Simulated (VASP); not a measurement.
OSZICAR of a VASP run on VN:

File OSZICAR:
```
       N       E                     dE             d eps       ncg     rms          rms(c)
DAV:   1    -0.161298911925E+03   -0.16130E+03   -0.73195E-03  5616   0.430E-01    0.465E-01
DAV:   2    -0.161423442161E+03   -0.12453E+00   -0.50538E-01  5592   0.374E+00    0.372E+00
DAV:   3    -0.161295004849E+03    0.12844E+00   -0.33827E-01  5608   0.276E+00    0.221E-01
DAV:   4    -0.161296594307E+03   -0.15895E-02   -0.10032E-02  5188   0.389E-01    0.143E-01
DAV:   5    -0.161296588202E+03    0.61052E-05   -0.11788E-03  5440   0.185E-01    0.686E-02
DAV:   6    -0.161296584977E+03    0.32252E-05   -0.26969E-04  5480   0.111E-01    0.353E-02
DAV:   7    -0.161296575147E+03    0.98305E-05   -0.48221E-05  5568   0.430E-02    0.126E-02
DAV:   8    -0.161296575443E+03   -0.29685E-06   -0.74097E-06  4240   0.108E-02
   1 F= -.16129658E+03 E0= -.16129924E+03  d E =0.800289E-02
```

Question: Which electronic solver shows in the log?

Answer: It is blocked Davidson (ALGO = Normal, or the opening steps of other solvers). The INCAR had ALGO = Normal.

Question: How was spin treated?

Answer: Without spin polarisation: there is no mag entry.

Question: Can the final energy be trusted as converged?

Answer: The calculation finished and met its thresholds. It stopped with EDIFF = 1E-6, NELM = 100 (PBEsol GGA, plane waves, VASP's PBE PAW potentials (set 64)). This is electronic convergence only: the run was a single point with the ions held fixed, and forces of up to 0.21 eV/Å remain.

The cell is a thin slab with vacuum, built from VN (rock salt, which distorts at low temperature): (110) face. The run is not spin-polarised, so no magnetic state was tried.
